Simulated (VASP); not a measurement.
All values below come from PBEsol GGA, VASP's PBE PAW potentials (set 64) (plane waves; VASP).

The input files of a VASP run:

File POSCAR:
```
Tm2C(NO)2
1
    3.6641000000     0.0000000000     0.0000000000
   -1.8320500000     3.1732040000     0.0000000000
    0.0000000000     0.0000000000     8.1348000000
Tm C N O
2 1 2 2
Direct
  0.3333330000   0.6666670000   0.8241900000
  0.6666670000   0.3333330000   0.1758100000
  0.0000000000   0.0000000000   0.5000000000
  0.0000000000   0.0000000000   0.6519000000
  0.0000000000   0.0000000000   0.3481000000
  0.6666670000   0.3333330000   0.8973700000
  0.3333330000   0.6666670000   0.1026300000
```

File KPOINTS:
```
Regular mesh
0
Gamma
  3 3 1
```

### INCAR
```
# general
SYSTEM  = Tm2C(NO)2
PREC    = Accurate
ENCUT   = 400
LREAL   = .FALSE.
LASPH   = .TRUE.

# electronic loop
EDIFF   = 1E-6   # SCF stop (eV)
NELM    = 100   # most electronic steps
ALGO    = Normal
LMAXMIX = 6   # l cut-off of mixed one-centre charges

# smearing
ISMEAR  = -1   # Fermi-Dirac
SIGMA   = 0.02   # width (eV)

# functional
GGA     = PS

# spin
ISPIN   = 2   # spin-polarised

# ions
ISIF    = 2

# output
LWAVE   = .FALSE.
LCHARG  = .FALSE.
LORBIT  = 11
```

POTCAR, in this order: Tm C N O (PBE.64 set). Program: vasp_std. The INCAR's line for the spin-polarised start is left out here.

Output of the run:

**OSZICAR**
```
...
DAV:  12    -0.603639511137E+02   -0.40679E+00   -0.16634E+00  1008   0.211E+01    0.461E+01
DAV:  13    -0.605259056266E+02   -0.16195E+00   -0.34439E-01  1056   0.617E+00    0.472E+01
DAV:  14    -0.605037037372E+02    0.22202E-01   -0.93739E-02  1056   0.203E+00    0.452E+01
DAV:  15    -0.604223254356E+02    0.81378E-01   -0.89247E-03   904   0.340E+00    0.455E+01
DAV:  16    -0.603038279379E+02    0.11850E+00   -0.18866E-02   928   0.611E+00    0.458E+01
DAV:  17    -0.598473202675E+02    0.45651E+00   -0.25740E-01   952   0.226E+01    0.474E+01
DAV:  18    -0.597187060192E+02    0.12861E+00   -0.91386E-01  1000   0.167E+01    0.490E+01
DAV:  19    -0.597134376807E+02    0.52683E-02   -0.56982E-01   896   0.553E+01    0.480E+01
DAV:  20    -0.594519828098E+02    0.26145E+00   -0.10303E+00   952   0.535E+01    0.523E+01
DAV:  21    -0.594490505264E+02    0.29323E-02   -0.22833E-01  1008   0.698E+00    0.539E+01
DAV:  22    -0.594574981149E+02   -0.84476E-02   -0.55106E-02  1008   0.135E+00    0.553E+01
DAV:  23    -0.595335791230E+02   -0.76081E-01   -0.13663E-02   931   0.132E+01    0.530E+01
DAV:  24    -0.595789339314E+02   -0.45355E-01   -0.11171E-02   992   0.491E+00    0.519E+01
DAV:  25    -0.596416084828E+02   -0.62675E-01   -0.13142E-02  1024   0.494E+00    0.496E+01
DAV:  26    -0.597469038200E+02   -0.10530E+00   -0.87290E-02  1016   0.121E+01    0.434E+01
DAV:  27    -0.595591537668E+02    0.18775E+00   -0.21064E-01   952   0.146E+01    0.386E+01
DAV:  28    -0.593693713561E+02    0.18978E+00   -0.10198E-01   968   0.214E+01    0.359E+01
DAV:  29    -0.592744545088E+02    0.94917E-01   -0.43012E-01   872   0.278E+01    0.318E+01
DAV:  30    -0.593313869482E+02   -0.56932E-01   -0.18938E-01  1032   0.191E+01    0.298E+01
DAV:  31    -0.593424192700E+02   -0.11032E-01   -0.29800E-02   963   0.651E+00    0.306E+01
DAV:  32    -0.593495236902E+02   -0.71044E-02   -0.16035E-02  1024   0.175E+00    0.315E+01
DAV:  33    -0.593607585925E+02   -0.11235E-01   -0.15777E-02   904   0.682E+00    0.323E+01
DAV:  34    -0.593198575647E+02    0.40901E-01   -0.40366E-02   848   0.144E+01    0.276E+01
DAV:  35    -0.592868929060E+02    0.32965E-01   -0.11182E-01   928   0.237E+01    0.292E+01
DAV:  36    -0.592934758345E+02   -0.65829E-02   -0.55548E-02   920   0.329E+00    0.286E+01
DAV:  37    -0.593114290845E+02   -0.17953E-01   -0.21078E-02   851   0.789E+00    0.270E+01
DAV:  38    -0.593127592891E+02   -0.13302E-02   -0.96012E-03   952   0.834E-01    0.270E+01
DAV:  39    -0.593120960623E+02    0.66323E-03   -0.95691E-04  1048   0.234E-01    0.269E+01
DAV:  40    -0.592994126709E+02    0.12683E-01   -0.66606E-03   872   0.522E+00    0.258E+01
DAV:  41    -0.592826069060E+02    0.16806E-01   -0.15899E-02   984   0.894E+00    0.224E+01
DAV:  42    -0.592807033630E+02    0.19035E-02   -0.16753E-02   936   0.986E-01    0.218E+01
DAV:  43    -0.592903788179E+02   -0.96755E-02   -0.33973E-03   960   0.267E+00    0.228E+01
DAV:  44    -0.592777972313E+02    0.12582E-01   -0.15746E-02   944   0.375E+00    0.215E+01
DAV:  45    -0.592697312123E+02    0.80660E-02   -0.17498E-02  1000   0.749E+00    0.207E+01
DAV:  46    -0.592704866552E+02   -0.75544E-03   -0.35421E-02  1016   0.449E+00    0.199E+01
DAV:  47    -0.592722578143E+02   -0.17712E-02   -0.20270E-02  1032   0.240E+00    0.205E+01
DAV:  48    -0.592716695347E+02    0.58828E-03   -0.36456E-03  1000   0.150E+00    0.203E+01
DAV:  49    -0.592723698837E+02   -0.70035E-03   -0.17497E-03  1032   0.243E-01    0.203E+01
DAV:  50    -0.592719713577E+02    0.39853E-03   -0.19584E-04   880   0.382E-01    0.202E+01
DAV:  51    -0.592519588017E+02    0.20013E-01   -0.14358E-01   864   0.125E+01    0.193E+01
DAV:  52    -0.592558820772E+02   -0.39233E-02   -0.29886E-02   984   0.578E+00    0.199E+01
DAV:  53    -0.592606269817E+02   -0.47449E-02   -0.12153E-02  1008   0.108E+00    0.202E+01
DAV:  54    -0.592568887665E+02    0.37382E-02   -0.25563E-03  1016   0.853E-01    0.202E+01
DAV:  55    -0.592594373120E+02   -0.25485E-02   -0.90635E-04  1008   0.785E-01    0.206E+01
DAV:  56    -0.592398885331E+02    0.19549E-01   -0.69775E-02   944   0.140E+01    0.183E+01
DAV:  57    -0.592426452821E+02   -0.27567E-02   -0.23576E-02  1011   0.443E+00    0.189E+01
DAV:  58    -0.592427055400E+02   -0.60258E-04   -0.49039E-03  1011   0.639E-01    0.189E+01
DAV:  59    -0.592436492259E+02   -0.94369E-03   -0.87631E-04  1048   0.720E-01    0.188E+01
DAV:  60    -0.592425427013E+02    0.11065E-02   -0.13907E-03   952   0.186E+00    0.191E+01
DAV:  61    -0.592489120211E+02   -0.63693E-02   -0.11032E-02   816   0.242E+00    0.177E+01
DAV:  62    -0.592486352961E+02    0.27672E-03   -0.10332E-03   944   0.405E-01    0.173E+01
DAV:  63    -0.592486871447E+02   -0.51849E-04   -0.14475E-04  1040   0.235E-01    0.172E+01
DAV:  64    -0.592561680484E+02   -0.74809E-02   -0.23571E-02   912   0.671E+00    0.141E+01
DAV:  65    -0.592589884798E+02   -0.28204E-02   -0.29241E-02  1032   0.396E+00    0.124E+01
DAV:  66    -0.592773427830E+02   -0.18354E-01   -0.61672E-02   968   0.597E+00    0.136E+01
DAV:  67    -0.592755803456E+02    0.17624E-02   -0.12452E-02  1048   0.225E+00    0.134E+01
DAV:  68    -0.592770891461E+02   -0.15088E-02   -0.36424E-03  1064   0.733E-01    0.137E+01
DAV:  69    -0.592776762761E+02   -0.58713E-03   -0.85862E-04  1080   0.309E-01    0.138E+01
DAV:  70    -0.592746035980E+02    0.30727E-02   -0.61510E-04  1000   0.684E-01    0.134E+01
DAV:  71    -0.592784074162E+02   -0.38038E-02   -0.91938E-03   848   0.694E+00    0.144E+01
DAV:  72    -0.592862297520E+02   -0.78223E-02   -0.15265E-02   984   0.499E+00    0.150E+01
DAV:  73    -0.592902238933E+02   -0.39941E-02   -0.96715E-03  1032   0.231E+00    0.151E+01
DAV:  74    -0.592906072737E+02   -0.38338E-03   -0.89753E-03  1011   0.234E+00    0.149E+01
DAV:  75    -0.592953795963E+02   -0.47723E-02   -0.60636E-03   979   0.278E+00    0.167E+01
DAV:  76    -0.592942182754E+02    0.11613E-02   -0.14861E-02   944   0.422E+00    0.186E+01
DAV:  77    -0.592819393830E+02    0.12279E-01   -0.10454E-02   896   0.582E+00    0.177E+01
DAV:  78    -0.592815610791E+02    0.37830E-03   -0.39246E-03   968   0.784E-01    0.177E+01
DAV:  79    -0.592721952623E+02    0.93658E-02   -0.81988E-03   952   0.246E+00    0.163E+01
DAV:  80    -0.592725454507E+02   -0.35019E-03   -0.17477E-03   792   0.184E-01    0.163E+01
DAV:  81    -0.592399219907E+02    0.32623E-01   -0.91316E-01   864   0.251E+01    0.122E+01
DAV:  82    -0.592498155000E+02   -0.98935E-02   -0.10521E-01   992   0.136E+01    0.970E+00
DAV:  83    -0.592711819240E+02   -0.21366E-01   -0.35345E-02  1016   0.412E+00    0.929E+00
DAV:  84    -0.592808375476E+02   -0.96556E-02   -0.23351E-02  1008   0.359E+00    0.999E+00
DAV:  85    -0.592784064928E+02    0.24311E-02   -0.11185E-02  1030   0.127E+00    0.104E+01
DAV:  86    -0.592909375689E+02   -0.12531E-01   -0.10669E-02  1024   0.388E+00    0.112E+01
DAV:  87    -0.592981867405E+02   -0.72492E-02   -0.97568E-03  1016   0.129E+00    0.118E+01
DAV:  88    -0.592911733410E+02    0.70134E-02   -0.31763E-03  1024   0.156E+00    0.113E+01
DAV:  89    -0.592813783816E+02    0.97950E-02   -0.34696E-03   992   0.239E+00    0.111E+01
DAV:  90    -0.592825504178E+02   -0.11720E-02   -0.23719E-03   867   0.274E-01    0.111E+01
DAV:  91    -0.592540264216E+02    0.28524E-01   -0.44884E-02   920   0.143E+01    0.998E+00
DAV:  92    -0.592534151818E+02    0.61124E-03   -0.60376E-02   958   0.986E+00    0.982E+00
DAV:  93    -0.592590099735E+02   -0.55948E-02   -0.14609E-02  1035   0.499E+00    0.998E+00
DAV:  94    -0.592681652242E+02   -0.91553E-02   -0.20804E-02  1016   0.558E+00    0.100E+01
DAV:  95    -0.592801722394E+02   -0.12007E-01   -0.28841E-02  1016   0.571E+00    0.988E+00
DAV:  96    -0.592895567751E+02   -0.93845E-02   -0.62047E-02  1000   0.114E+01    0.919E+00
DAV:  97    -0.593456026132E+02   -0.56046E-01   -0.10440E-01   984   0.103E+01    0.893E+00
DAV:  98    -0.593512625934E+02   -0.56600E-02   -0.37449E-02   856   0.860E-01    0.912E+00
DAV:  99    -0.593501805805E+02    0.10820E-02   -0.36229E-03  1072   0.596E-01    0.944E+00
DAV: 100    -0.593485228748E+02    0.16577E-02   -0.17522E-04   960   0.279E-01
   1 F= -.59348523E+02 E0= -.59338308E+02  d E =-.204289E-01  mag=     3.9993
```

### OUTCAR
```
------------------------ aborting loop EDIFF was not reached (unconverged)  ----------------------------
  FORCE on cell =-STRESS in cart. coord.  units (eV):
  Direction    XX          YY          ZZ          XY          YZ          ZX
  --------------------------------------------------------------------------------------
  Total       -8.5791656     -8.5791674    -12.5805050      0.0000000      0.0000000      0.0000000
  in kB     -145.3260415   -145.3260706   -213.1063864      0.0000000      0.0000000      0.0000000
  external PRESSURE =    -167.9194995 kB  Pullay stress =       0.0000000 kB
  volume of cell :       94.58
      direct lattice vectors                 reciprocal lattice vectors
     3.664100000  0.000000000  0.000000000     0.272918316  0.157569447  0.000000000
    -1.832050000  3.173204000  0.000000000     0.000000000  0.315138894  0.000000000
     0.000000000  0.000000000  8.134800000     0.000000000  0.000000000  0.122928652
 POSITION                                       TOTAL-FORCE (eV/Angst)
 -----------------------------------------------------------------------------------
     -0.00000      2.11547      6.70462        -0.000000      0.000000     -0.510232
      1.83205      1.05773      1.43018         0.000000      0.000000      0.510232
      0.00000      0.00000      4.06740         0.000000      0.000000      0.000000
      0.00000      0.00000      5.30308         0.000000      0.000000     -0.674676
      0.00000      0.00000      2.83172         0.000000     -0.000000      0.674676
      1.83205      1.05773      7.29993        -0.000000      0.000000      0.110492
     -0.00000      2.11547      0.83487         0.000000      0.000000     -0.110492
 -----------------------------------------------------------------------------------
    total drift:                               -0.000000      0.000000      0.000000
  FREE ENERGIE OF THE ION-ELECTRON SYSTEM (eV)
  ---------------------------------------------------
  free  energy   TOTEN  =       -59.3485228748 eV

  energy  without entropy=      -59.3280939448  energy(sigma->0) =      -59.33830841

 total charge

# of ion       s       p       d       f       tot
--------------------------------------------------
    1        2.122   6.038   0.590  12.269  21.018
    2        2.122   6.038   0.590  12.269  21.018
    3        0.928   1.751   0.000   0.000   2.679
    4        1.272   2.619   0.000   0.000   3.891
    5        1.272   2.619   0.000   0.000   3.891
    6        1.580   3.419   0.000   0.000   4.999
    7        1.580   3.419   0.000   0.000   4.999
--------------------------------------------------
tot         10.874  25.904   1.180  24.538  62.495

 magnetization (x)

# of ion       s       p       d       f       tot
--------------------------------------------------
    1        0.004  -0.011   0.014   1.759   1.765
    2        0.004  -0.011   0.014   1.759   1.765
    3        0.001  -0.003   0.000   0.000  -0.002
    4        0.004   0.038   0.000   0.000   0.041
    5        0.004   0.038   0.000   0.000   0.041
    6        0.003   0.137   0.000   0.000   0.139
    7        0.003   0.137   0.000   0.000   0.139
--------------------------------------------------
tot          0.021   0.322   0.027   3.519   3.889
```
(Selected blocks of OUTCAR.)

### stdout
```
...
DAV:  81    -0.592399219907E+02    0.32623E-01   -0.91316E-01   864   0.251E+01    0.122E+01
DAV:  82    -0.592498155000E+02   -0.98935E-02   -0.10521E-01   992   0.136E+01    0.970E+00
DAV:  83    -0.592711819240E+02   -0.21366E-01   -0.35345E-02  1016   0.412E+00    0.929E+00
DAV:  84    -0.592808375476E+02   -0.96556E-02   -0.23351E-02  1008   0.359E+00    0.999E+00
DAV:  85    -0.592784064928E+02    0.24311E-02   -0.11185E-02  1030   0.127E+00    0.104E+01
DAV:  86    -0.592909375689E+02   -0.12531E-01   -0.10669E-02  1024   0.388E+00    0.112E+01
DAV:  87    -0.592981867405E+02   -0.72492E-02   -0.97568E-03  1016   0.129E+00    0.118E+01
DAV:  88    -0.592911733410E+02    0.70134E-02   -0.31763E-03  1024   0.156E+00    0.113E+01
DAV:  89    -0.592813783816E+02    0.97950E-02   -0.34696E-03   992   0.239E+00    0.111E+01
DAV:  90    -0.592825504178E+02   -0.11720E-02   -0.23719E-03   867   0.274E-01    0.111E+01
DAV:  91    -0.592540264216E+02    0.28524E-01   -0.44884E-02   920   0.143E+01    0.998E+00
DAV:  92    -0.592534151818E+02    0.61124E-03   -0.60376E-02   958   0.986E+00    0.982E+00
DAV:  93    -0.592590099735E+02   -0.55948E-02   -0.14609E-02  1035   0.499E+00    0.998E+00
DAV:  94    -0.592681652242E+02   -0.91553E-02   -0.20804E-02  1016   0.558E+00    0.100E+01
DAV:  95    -0.592801722394E+02   -0.12007E-01   -0.28841E-02  1016   0.571E+00    0.988E+00
DAV:  96    -0.592895567751E+02   -0.93845E-02   -0.62047E-02  1000   0.114E+01    0.919E+00
DAV:  97    -0.593456026132E+02   -0.56046E-01   -0.10440E-01   984   0.103E+01    0.893E+00
DAV:  98    -0.593512625934E+02   -0.56600E-02   -0.37449E-02   856   0.860E-01    0.912E+00
DAV:  99    -0.593501805805E+02    0.10820E-02   -0.36229E-03  1072   0.596E-01    0.944E+00
DAV: 100    -0.593485228748E+02    0.16577E-02   -0.17522E-04   960   0.279E-01

 -----------------------------------------------------------------------------
|                                                                             |
|           W    W    AA    RRRRR   N    N  II  N    N   GGGG   !!!           |
|           W    W   A  A   R    R  NN   N  II  NN   N  G    G  !!!           |
|           W    W  A    A  R    R  N N  N  II  N N  N  G       !!!           |
|           W WW W  AAAAAA  RRRRR   N  N N  II  N  N N  G  GGG   !            |
|           WW  WW  A    A  R   R   N   NN  II  N   NN  G    G                |
|           W    W  A    A  R    R  N    N  II  N    N   GGGG   !!!           |
|                                                                             |
|     The electronic self-consistency was not achieved in the given           |
|     number of steps (NELM). The forces and other quantities evaluated       |
|     might not be reliable so examine the results carefully. If you find     |
|     spurious results, we suggest increasing NELM, if you were close to      |
|     convergence or switching to a different ALGO or adjusting the           |
|     density mixing parameters otherwise.                                    |
|                                                                             |
 -----------------------------------------------------------------------------

   1 F= -.59348523E+02 E0= -.59338308E+02  d E =-.204289E-01  mag=     3.9993
```

The run did not converge; its last values are not results.

At this cut-off the stress carries a Pulay error, which pulls relaxed volumes low.  The run has a spin-polarised start. Other spin orders were not tried in this run.

The structure comes from a computed database's Tm2CN2O2 entry; how it stands against other phases isn't given here. The cell was not relaxed at this level. The k-mesh is coarse (spacing up to 0.77 per Å, 2π included), so the numbers may not be converged in it. The run is one of a series of settings (KPOINTS 3×3×1 Γ-centred mesh against the base run), some of them coarse on purpose.
